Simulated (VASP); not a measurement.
# NaInTe (P-6m2) in VASP: notebook

One crystal, NaInTe, is run at these levels: PBE, r2SCAN, MS2, BEEF-vdW; tasks: relaxation of cell and atoms, single point, atomic charges.

Program: VASP 6.6.1. These are calculated values, not measurements. Logs are shortened: lines on timing, memory, paths and dates and some standing lists are left out, and cuts for length are marked.

## (1) Starting point

The structure is hexagonal, space group P-6m2 (No. 187). The conventional cell has a = 4.753 Å, b = 4.753 Å, c = 4.962 Å, α = 90.00°, β = 90.00°, γ = 120.00°. Na (site symmetry -6m2) has 3 In at 2.74 Å as nearest neighbours. In (site symmetry -6m2) has 3 Na at 2.74 Å as nearest neighbours. Te (site symmetry -6m2) is surrounded by 6 Na at 3.70 Å and 6 In at 3.70 Å.

The cell was built by a generator and needn't be a form met in nature.

## (2) Relaxation of cell and atoms, PBE

Contents of INCAR:

```
  PREC = Accurate
  ENCUT = 600
  EDIFF = 1E-6
  ISMEAR = 1
  SIGMA = 0.1
  LREAL = False
  LASPH = True
  NELM = 100
  ALGO = Fast
  ISIF = 3
  LWAVE = False
  LCHARG = False
  GGA = PE
  IBRION = 2
  NSW = 60
  EDIFFG = -0.01
```

Contents of KPOINTS:

```
regular mesh
0
Gamma
  7 7 6
```

Contents of POSCAR:

```
NaInTe
1.0
    4.7534750500      0.0000000000      0.0000000000
   -2.3767375200      4.1166301500      0.0000000000
    0.0000000000      0.0000000000      4.9623166800
Na In Te
1 1 1
Direct
    0.0000000000      0.0000000000      0.5000000000
    0.6666666700      0.3333333300      0.5000000000
    0.3333333300      0.6666666700      0.0000000000
```

Potentials or basis: VASP PAW PBE potentials, release 64 (Na_pv, In_d, Te).

Started as:

```
> cat potpaw_PBE.64/Na_pv/POTCAR potpaw_PBE.64/In_d/POTCAR potpaw_PBE.64/Te/POTCAR > POTCAR
> mpirun -np 1 vasp_std > vasp.out
```

OUTCAR:

```text
PREC = Accurate
   ENCUT = 600
   EDIFF = 1E-6
   ISMEAR = 1
   LREAL = False
   LASPH = True
   NELM = 100
   ISIF = 3
   GGA = PE
   IBRION = 2
   NSW = 60
   EDIFFG = -0.01

 ion  position               nearest neighbor table
   1  0.000  0.000  0.500-   2 2.74   2 2.74   2 2.74
   2  0.667  0.333  0.500-   1 2.74   1 2.74   1 2.74   3 3.70   3 3.70   3 3.70   3 3.70   3 3.70
                             3 3.70
   3  0.333  0.667  0.000-   2 3.70   2 3.70   2 3.70   2 3.70   2 3.70   2 3.70

  LATTYP: Found a hexagonal cell.
 ALAT       =     4.7534750500
 C/A-ratio  =     1.0439345169

  Lattice vectors:

 A1 = (   4.7534750500,   0.0000000000,   0.0000000000)
 A2 = (  -2.3767375200,   4.1166301500,   0.0000000000)
 A3 = (   0.0000000000,   0.0000000000,   4.9623166800)

Analysis of symmetry for initial positions (statically):
=====================================================================
 Subroutine PRICEL returns:
 Original cell was already a primitive cell.

 Routine SETGRP: Setting up the symmetry group for a
 hexagonal supercell.

 Subroutine GETGRP returns: Found 12 space group operations
 (whereof 12 operations were pure point group operations)
 out of a pool of 24 trial point group operations.

The static configuration has the point symmetry D_3h.

Analysis of symmetry for dynamics (positions and initial velocities):
=====================================================================
 Subroutine PRICEL returns:
 Original cell was already a primitive cell.

 Routine SETGRP: Setting up the symmetry group for a
 hexagonal supercell.

 Subroutine GETGRP returns: Found 12 space group operations
 (whereof 12 operations were pure point group operations)
 out of a pool of 24 trial point group operations.

The dynamic configuration has the point symmetry D_3h.

 Subroutine INISYM returns: Found 12 space group operations
 (whereof 12 operations are pure point group operations),
 and found     1 'primitive' translations

----------------------------------------------------------------------------------------

                                     Primitive cell

  volume of cell :      97.1041

  direct lattice vectors                    reciprocal lattice vectors
     4.753475050  0.000000000  0.000000000     0.210372410  0.121458567  0.000000000
    -2.376737520  4.116630150  0.000000000     0.000000000  0.242917135  0.000000000
[... 101 lines left out ...]
   EFERMI =   0.00;   METHOD = LEGACY
   ISMEAR =     1;   SIGMA  =   0.10  broadening in eV -4-tet -1-fermi 0-gaus
   EFERMI_NEDOS =   21; number of points for ismear=-14 and -15
   IALGO  =     68    algorithm
   IMIX   =      4    mixing-type and parameters
     AMIX     =   0.40;   BMIX     =  1.00
     AMIX_MAG =   1.60;   BMIX_MAG =  1.00
  volume/ion in A,a.u.               =      32.37       218.43
  Fermi-wavevector in a.u.,A,eV,Ry     =   1.055164  1.993971 15.148342  1.113372
  Thomas-Fermi vector in A             =   2.190352
   LORBIT       =      0    0 simple, 1 ext, 2 COOP (PROOUT), +10 PAW based schemes
   GGA     = PE    functional components
   LHFCALC =     F    Hartree Fock is set to
   AEXX    =    0.0000 exact exchange contribution
   IVDW    =     0    specifies the selected vdW correction
   LEPSILON=     F    determine dielectric tensor
   LRPA    =     F    only Hartree local field effects (RPA)
 conjugate gradient relaxation of ions
 non-spin polarized calculation
 RMM-DIIS sequential band-by-band and
 Methfessel and Paxton  Order N= 1 SIGMA  =   0.10
  energy-cutoff  :      600.00
  volume of cell :       97.10
 maximum number of plane-waves:      3278
 NGX is ok and might be reduce to    40
   NGX = 19   NGY = 19   NGZ = 19

--------------------------------------- Ionic step        1  -------------------------------------------

 number of electron      26.0000002 magnetization

 Free energy of the ion-electron system (eV)
  ---------------------------------------------------
  ext. energy  EPLUGINS =         0.00000000
  ---------------------------------------------------
  free energy    TOTEN  =        -7.10322244 eV

  energy without entropy =       -7.10283372  energy(sigma->0) =       -7.10309287

------------------------ aborting loop because EDIFF is reached ----------------------------------------

  FORCE on cell =-STRESS in cart. coord.  units (eV):
  Direction    XX          YY          ZZ          XY          YZ          ZX
  --------------------------------------------------------------------------------------
  -------------------------------------------------------------------------------------
  Total        2.5484382      2.5484382     -4.9463050      0.0000000      0.0000000     -0.0000000
  in kB       42.0481748     42.0481748    -81.6119825      0.0000001      0.0000000     -0.0000000
  external PRESSURE =       0.8281224 kB  Pullay stress =       0.0000000 kB
[... 283 lines left out ...]
--------------------------------------- Ionic step        9  -------------------------------------------

 number of electron      25.9999994 magnetization

 Free energy of the ion-electron system (eV)
  ---------------------------------------------------
  ext. energy  EPLUGINS =         0.00000000
  ---------------------------------------------------
  free energy    TOTEN  =        -7.79082138 eV

  energy without entropy =       -7.79055224  energy(sigma->0) =       -7.79073167

 E-fermi :   4.2410     XC(G=0):  -8.6342

 val. band max:        4.2317533354   @ k =   0.4286   0.1429   0.0000
 cond. band min:       4.2548894596   @ k =   0.2857   0.2857   0.0000
 fundamental gap:      0.0231361242
 Fermi energy:         4.2409743839

 k-point     1 :       0.0000    0.0000    0.0000
  band No.  band energies     occupation
      1     -20.6169      2.00000
      2     -20.6169      2.00000
      3     -20.5782      2.00000
      4     -10.4857      2.00000
      5     -10.4857      2.00000
      6     -10.4644      2.00000
[... 457 lines left out ...]
      4     -10.4859      2.00000
      5     -10.4820      2.00000
      6     -10.4452      2.00000
[... 9 lines left out ...]
     16       7.2952      0.00000
     17       8.9258      0.00000

 [... further k-points ...]

------------------------ aborting loop because EDIFF is reached ----------------------------------------

  FORCE on cell =-STRESS in cart. coord.  units (eV):
  Direction    XX          YY          ZZ          XY          YZ          ZX
  --------------------------------------------------------------------------------------
  -------------------------------------------------------------------------------------
  Total        0.0260189      0.0260189     -0.0146189      0.0000000      0.0000000     -0.0000000
  in kB        0.4494768      0.4494768     -0.2525413      0.0000000      0.0000000     -0.0000000
  external PRESSURE =       0.2154708 kB  Pullay stress =       0.0000000 kB
[... 18 lines left out ...]
  FREE ENERGIE OF THE ION-ELECTRON SYSTEM (eV)
  ---------------------------------------------------
  free  energy   TOTEN  =        -7.7908213792 eV

  energy  without entropy=       -7.7905522394  energy(sigma->0) =       -7.79073167

 reached required accuracy - stopping structural energy minimisation
```

Run time: 2.9 min. Hardware: 1 thread of Intel Xeon Platinum 8559C (Emerald Rapids), shared host; peak memory 0.31 GiB.

What came out:

```
Free energy                            : -7.7908 eV
Relaxed volume                         : 30.92 Å³/atom
Relaxed cell                           : a = 5.155 Å, b = 5.155 Å, c = 4.030 Å, α = 90.00°, β = 90.00°, γ = 120.00°
Space group after relaxing (to 0.05 Å) : P-6m2 (No. 187)
Energy gained by relaxing              : 229.2 meV/atom
Ionic steps                            : 9
Pressure after relaxing                : 0.0 GPa
Band gap on the k mesh                 : none (metal or under the smearing width)
```

Step by step:
| step | energy change (eV) | largest force (eV/Å) | pressure (GPa) | volume (Å³) |
| --- | --- | --- | --- | --- |
| 1 | 0.0000 | 0.0000 | 0.08 | 97.10 |
| 2 | -0.4705 | 0.0000 | -0.56 | 96.86 |
| 3 | -0.6598 | 0.0000 | -0.65 | 95.84 |
| 4 | -0.6808 | 0.0000 | -0.56 | 95.27 |
| 5 | -0.6833 | 0.0000 | -0.55 | 94.97 |
| 6 | -0.6832 | 0.0000 | -0.58 | 95.08 |
| 7 | -0.6875 | 0.0000 | -0.08 | 93.12 |
| 8 | -0.6876 | 0.0000 | -0.02 | 92.83 |
| 9 | -0.6876 | 0.0000 | 0.02 | 92.75 |

Final structure:
```cif
data_structure
_symmetry_space_group_name_H-M 'P 1'
_symmetry_Int_Tables_number 1
_cell_length_a 5.1552
_cell_length_b 5.1552
_cell_length_c 4.0296
_cell_angle_alpha 90.000
_cell_angle_beta 90.000
_cell_angle_gamma 120.000
_cell_volume 92.75
loop_
_atom_site_label
_atom_site_type_symbol
_atom_site_fract_x
_atom_site_fract_y
_atom_site_fract_z
_atom_site_occupancy
Na1 Na 0.00000 0.00000 0.50000 1
In1 In 0.66667 0.33333 0.50000 1
Te1 Te 0.33333 0.66667 0.00000 1
```

[end of part 1 of 2]
